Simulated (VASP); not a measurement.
# LaP (Fm-3m) in VASP: single point with r2SCAN

Aim: the single point of LaP with r2SCAN.

Program: VASP 6.6.1. These are calculated values, not measurements. Logs are shortened: lines on timing, memory, paths and dates and some standing lists are left out, and cuts for length are marked.

## (1) The cell of the first run

The structure is cubic, space group Fm-3m (No. 225). Conventional cell: a = 5.937 Å, b = 5.937 Å, c = 5.937 Å, α = 90.00°, β = 90.00°, γ = 90.00°. La (site symmetry m-3m) has 6 P at 2.97 Å within 3.9 Å. Within 3.9 Å of P (site symmetry m-3m) lie 6 La at 2.97 Å.

## (2) Single point, r2SCAN

File POSCAR:

```
LaP
1.0
    0.0000000000      2.9685090000      2.9685090000
    2.9685090000      0.0000000000      2.9685090000
    2.9685090000      2.9685090000      0.0000000000
La P
1 1
Direct
    0.0000000000      0.0000000000      0.0000000000
    0.5000000000      0.5000000000      0.5000000000
```

File INCAR.step1:

```
PREC = Accurate
ENCUT = 550
ISMEAR = -1
SIGMA = 0.1
LREAL = F
LASPH = T
NELM = 200
NBANDS = 15
GGA = PE
ALGO = Normal
EDIFF = 1E-5
LWAVE = T
LCHARG = F
GGA_COMPAT = F
LMAXMIX = 6
```

File INCAR.step2:

```
PREC = Accurate
ENCUT = 550
EDIFF = 1E-6
ISMEAR = -1
SIGMA = 0.1
LREAL = F
LASPH = T
NELM = 200
ALGO = Normal
ISIF = 2
LWAVE = F
LCHARG = F
METAGGA = R2SCAN
LMIXTAU = T
NBANDS = 15
ISTART = 1
GGA_COMPAT = F
LMAXMIX = 6
```

File KPOINTS:

```
Automatic mesh
0
Gamma
  10 10 10
```

Potentials or basis: VASP PAW PBE potentials, release 64 (La, P).

Launch:

```
> cat potpaw_PBE.64/La/POTCAR potpaw_PBE.64/P/POTCAR > POTCAR
> cp INCAR.step1 INCAR
> mpirun -np 1 vasp_std > vasp.out
> cp INCAR.step2 INCAR
> mpirun -np 1 vasp_std > vasp.out
```

OUTCAR:

```text
PREC = Accurate
   ENCUT = 550
   EDIFF = 1E-6
   ISMEAR = -1
   LREAL = F
   LASPH = T
   NELM = 200
   ISIF = 2
   METAGGA = R2SCAN
   ISTART = 1

 ion  position               nearest neighbor table
   1  0.000  0.000  0.000-   2 2.97   2 2.97   2 2.97   2 2.97   2 2.97   2 2.97
   2  0.500  0.500  0.500-   1 2.97   1 2.97   1 2.97   1 2.97   1 2.97   1 2.97

  LATTYP: Found a face centered cubic cell.
 ALAT       =     5.9370180000

  Lattice vectors:

 A1 = (   0.0000000000,   2.9685090000,   2.9685090000)
 A2 = (   2.9685090000,   0.0000000000,   2.9685090000)
 A3 = (   2.9685090000,   2.9685090000,   0.0000000000)

Analysis of symmetry for initial positions (statically):
=====================================================================
 Subroutine PRICEL returns:
 Original cell was already a primitive cell.

 Routine SETGRP: Setting up the symmetry group for a
 face centered cubic supercell.

 Subroutine GETGRP returns: Found 48 space group operations
 (whereof 48 operations were pure point group operations)
 out of a pool of 48 trial point group operations.

The static configuration has the point symmetry O_h .

Analysis of symmetry for dynamics (positions and initial velocities):
=====================================================================
 Subroutine PRICEL returns:
 Original cell was already a primitive cell.

 Routine SETGRP: Setting up the symmetry group for a
 face centered cubic supercell.

 Subroutine GETGRP returns: Found 48 space group operations
 (whereof 48 operations were pure point group operations)
 out of a pool of 48 trial point group operations.

The dynamic configuration has the point symmetry O_h .

 Subroutine INISYM returns: Found 48 space group operations
 (whereof 48 operations are pure point group operations),
 and found     1 'primitive' translations

----------------------------------------------------------------------------------------

                                     Primitive cell

  volume of cell :      52.3173

  direct lattice vectors                    reciprocal lattice vectors
     0.000000000  2.968509000  2.968509000    -0.168434726  0.168434726  0.168434726
     2.968509000  0.000000000  2.968509000     0.168434726 -0.168434726  0.168434726
     2.968509000  2.968509000  0.000000000     0.168434726  0.168434726 -0.168434726

  length of vectors
     4.198105688  4.198105688  4.198105688     0.291737503  0.291737503  0.291737503

  position of ions in fractional coordinates (direct lattice)
     0.000000000  0.000000000  0.000000000
     0.500000000  0.500000000  0.500000000

  ion indices of the primitive-cell ions
   primitive index   ion index
                 1           1
                 2           2

----------------------------------------------------------------------------------------

 KPOINTS: Automatic mesh

Automatic generation of k-mesh.
 Grid dimensions read from file:
 generate k-points for:   10   10   10

 Generating k-lattice:

  Cartesian coordinates                     Fractional coordinates (reciprocal lattice)
    -0.016843473  0.016843473  0.016843473     0.100000000  0.000000000  0.000000000
     0.016843473 -0.016843473  0.016843473     0.000000000  0.100000000  0.000000000
     0.016843473  0.016843473 -0.016843473     0.000000000  0.000000000  0.100000000

  Length of vectors
     0.029173750  0.029173750  0.029173750

  Shift w.r.t. Gamma in fractional coordinates (k-lattice)
     0.000000000  0.000000000  0.000000000

 Subroutine IBZKPT returns following result:
 ===========================================

 Found     47 irreducible k-points:

 Following reciprocal coordinates:
            Coordinates               Weight
  0.000000  0.000000  0.000000      1.000000
  0.100000  0.000000  0.000000      8.000000
  0.200000  0.000000  0.000000      8.000000
  0.300000  0.000000  0.000000      8.000000
  0.400000  0.000000  0.000000      8.000000
  0.500000  0.000000  0.000000      4.000000
[... 16 lines left out ...]
  0.300000  0.300000  0.000000      6.000000
  0.400000  0.300000  0.000000     24.000000
 [... further k-points ...]
   k-points           NKPTS =     47   k-points in BZ     NKDIM =     47   number of bands    NBANDS=     15
   number of dos      NEDOS =    301   number of ions     NIONS =      2
   total plane-waves  NPLWV =  32768
   dimension x,y,z NGX =    32 NGY =   32 NGZ =   32
   dimension x,y,z NGXF=    64 NGYF=   64 NGZF=   64
   ions per type =               1   1
   NGX,Y,Z   is equivalent  to a cutoff of  12.67, 12.67, 12.67 a.u.
   NGXF,Y,Z  is equivalent  to a cutoff of  25.34, 25.34, 25.34 a.u.
 SYSTEM =  unknown system
   PREC   = accura    normal or accurate (medium, high low for compatibility)
   ISTART =      1    job   : 0-new  1-cont  2-samecut
   ICHARG =      0    charge: 1-file 2-atom 10-const
   ISPIN  =      1    spin polarized calculation?
   LNONCOLLINEAR =      F non collinear calculations
   LSORBIT =      F    spin-orbit coupling
   LASPH  =      T    aspherical Exc in radial PAW
   ENCUT  =  550.0 eV  40.42 Ry    6.36 a.u.   8.03  8.03  8.03*2*pi/ulx,y,z
   NELM   =    200;   NELMIN=  2; NELMDL=  0     # of ELM steps
   EDIFF  = 0.1E-05   stopping-criterion for ELM
   LREAL  =      F    real-space projection
   EDIFFG = 0.1E-04   stopping-criterion for IOM
   NSW    =      0    number of steps for IOM
   IBRION =     -1    ionic relax: 0-MD 1-quasi-New 2-CG
   NFREE  =      0    steps in history (QN), initial steepest desc. (CG)
   ISIF   =      2    stress and relaxation
   ISYM   =      2    0-nonsym 1-usesym 2-fastsym
   POTIM  = 0.5000    time-step for ionic-motion
   TEBEG  =    0.0;   TEEND  =   0.0 temperature during run
   PSTRESS=    0.0 pullay stress
   NELECT =      16.0000    total number of electrons
   NUPDOWN=      -1.0000    fix difference up-down
   EMIN   =  10.00;   EMAX   =-10.00  energy-range for DOS
   EFERMI =   0.00;   METHOD = LEGACY
   ISMEAR =    -1;   SIGMA  =   0.10  broadening in eV -4-tet -1-fermi 0-gaus
   EFERMI_NEDOS =   21; number of points for ismear=-14 and -15
   IALGO  =     38    algorithm
   IMIX   =      4    mixing-type and parameters
     AMIX     =   0.40;   BMIX     =  1.00
     AMIX_MAG =   1.60;   BMIX_MAG =  1.00
  volume/ion in A,a.u.               =      26.16       176.53
  Fermi-wavevector in a.u.,A,eV,Ry     =   1.102977  2.084324 16.552280  1.216558
  Thomas-Fermi vector in A             =   2.239428
   LORBIT       =      0    0 simple, 1 ext, 2 COOP (PROOUT), +10 PAW based schemes
   METAGGA = R2SCAN    functional components
   LHFCALC =     F    Hartree Fock is set to
   AEXX    =    0.0000 exact exchange contribution
   IVDW    =     0    specifies the selected vdW correction
   LEPSILON=     F    determine dielectric tensor
   LRPA    =     F    only Hartree local field effects (RPA)
 non-spin polarized calculation
  energy-cutoff  :      550.00
  volume of cell :       52.32
 maximum number of plane-waves:      1550
   NGX = 17   NGY = 17   NGZ = 17

 number of electron      16.0000001 magnetization

 Free energy of the ion-electron system (eV)
  ---------------------------------------------------
  ext. energy  EPLUGINS =         0.00000000
  ---------------------------------------------------
  free energy    TOTEN  =       -42.32368402 eV

  energy without entropy =      -42.31788059  energy(sigma->0) =      -42.32078230

 E-fermi :   6.9782     XC(G=0): -10.3927

 val. band max:        6.9299606915   @ k =   0.0000   0.0000   0.0000
 cond. band min:       6.9994723898   @ k =   0.4000   0.4000   0.0000
 fundamental gap:      0.0695116983
 Fermi energy:         6.9781741646

 k-point     1 :       0.0000    0.0000    0.0000
  band No.  band energies     occupation
      1     -25.8368      2.00000
      2      -8.9213      2.00000
      3      -8.9213      2.00000
      4      -8.9213      2.00000
      5      -2.8306      2.00000
      6       6.9300      1.23651
      7       6.9300      1.23651
      8       6.9300      1.23650
      9       8.8888      0.00000
     10       8.8888      0.00000
     11       8.8888      0.00000
     12       9.7555      0.00000
     13       9.7555      0.00000
     14      10.1293      0.00000
     15      10.8121      0.00000

 k-point     2 :       0.1000    0.0000    0.0000
  band No.  band energies     occupation
      1     -25.8307      2.00000
      2      -9.0152      2.00000
      3      -8.9266      2.00000
      4      -8.9266      2.00000
      5      -2.6718      2.00000
      6       6.4637      1.98840
      7       6.5988      1.95598
      8       6.5988      1.95598
      9       8.9255      0.00000
     10       9.0484      0.00000
     11       9.0484      0.00000
     12      10.0429      0.00000
     13      10.0429      0.00000
     14      10.2780      0.00000
     15      10.8136      0.00000

 k-point     3 :       0.2000    0.0000    0.0000
  band No.  band energies     occupation
      1     -25.8147      2.00000
      2      -9.2452      2.00000
      3      -8.9406      2.00000
      4      -8.9406      2.00000
      5      -2.2593      2.00000
      6       5.5220      2.00000
      7       5.9843      1.99990
      8       5.9843      1.99990
      9       9.0369      0.00000
     10       9.4436      0.00000
     11       9.4436      0.00000
     12      10.4094      0.00000
     13      10.4094      0.00000
     14      10.5151      0.00000
     15      10.8176      0.00000
[... 343 lines left out ...]
 k-point    23 :       0.3000    0.3000    0.0000
  band No.  band energies     occupation
      1     -25.7816      2.00000
      2      -9.3856      2.00000
      3      -9.0764      2.00000
      4      -9.0764      2.00000
      5      -2.1621      2.00000
      6       4.7820      2.00000
      7       6.5908      1.95929
      8       6.5908      1.95929
      9       7.3670      0.04016
     10      10.2501      0.00000
     11      10.4266      0.00000
     12      10.4266      0.00000
     13      10.4764      0.00000
     14      10.6408      0.00000
     15      10.9132      0.00000

 k-point    24 :       0.4000    0.3000    0.0000
  band No.  band energies     occupation
      1     -25.7691      2.00000
      2      -9.4629      2.00000
      3      -9.1230      2.00000
      4      -9.0997      2.00000
      5      -2.1596      2.00000
      6       5.0243      2.00000
      7       6.2154      1.99903
      8       6.4142      1.99292
      9       7.5710      0.00531
     10      10.3915      0.00000
     11      10.4652      0.00000
     12      10.5127      0.00000
     13      10.5289      0.00000
     14      10.6834      0.00000
     15      10.8537      0.00000

 [... further k-points ...]
[... 5 lines left out ...]
  --------------------------------------------------------------------------------------
  -------------------------------------------------------------------------------------
  Total        1.8065473      1.8065473      1.8065473     -0.0000000      0.0000000      0.0000000
  in kB       55.3241567     55.3241567     55.3241567     -0.0000000      0.0000000      0.0000000
  external PRESSURE =      55.3241567 kB  Pullay stress =       0.0000000 kB

 VOLUME and BASIS-vectors are now :
 -----------------------------------------------------------------------------
  energy-cutoff  :      550.00
  volume of cell :       52.32
      direct lattice vectors                 reciprocal lattice vectors
     0.000000000  2.968509000  2.968509000    -0.168434726  0.168434726  0.168434726
     2.968509000  0.000000000  2.968509000     0.168434726 -0.168434726  0.168434726
     2.968509000  2.968509000  0.000000000     0.168434726  0.168434726 -0.168434726

 POSITION                                       TOTAL-FORCE (eV/Angst)
 -----------------------------------------------------------------------------------
      0.00000      0.00000      0.00000        -0.000000     -0.000000      0.000000
      2.96851      2.96851      2.96851         0.000000      0.000000     -0.000000
 -----------------------------------------------------------------------------------
    total drift:                               -0.000000      0.000000     -0.000000

  FREE ENERGIE OF THE ION-ELECTRON SYSTEM (eV)
  ---------------------------------------------------
  free  energy   TOTEN  =       -42.3236840171 eV

  energy  without entropy=      -42.3178805855  energy(sigma->0) =      -42.32078230
```

Run time: 4.7 min. Hardware: 1 thread of Intel Xeon 8481C, shared host; peak memory 0.22 GiB.

What came out:

```
Free energy            : -42.3237 eV
Pressure               : 5.5 GPa
Band gap on the k mesh : zero (bands 8 and 9 overlap by 0.06 eV)
```

Levels at points of the mesh, in eV from the Fermi level:
| k point | band 4 | band 5 | band 6 | band 7 | band 8 | band 9 | band 10 | band 11 | band 12 | band 13 |
| --- | --- | --- | --- | --- | --- | --- | --- | --- | --- | --- |
| (0.00, 0.00, 0.00) | -15.90 | -9.81 | -0.05 | -0.05 | -0.05 | 1.91 | 1.91 | 1.91 | 2.78 | 2.78 |
| (0.50, 0.00, 0.00) | -15.95 | -8.09 | -3.34 | -2.01 | -2.01 | 2.93 | 3.31 | 3.31 | 3.65 | 3.65 |
| (0.50, 0.50, 0.00) | -16.13 | -9.47 | -1.00 | -0.24 | -0.24 | -0.11 | 3.51 | 3.54 | 3.63 | 3.63 |

Caveat: the cell stands under pressure; semilocal functionals underestimate gaps, and a narrow one can read as zero; the PAW data sets were made with another functional, which shifts forces and pressure a little; spin-orbit coupling is left out, which moves the levels of the heavy elements.

The gap in the log of VASP goes by the Fermi energy; the results here count the filled bands.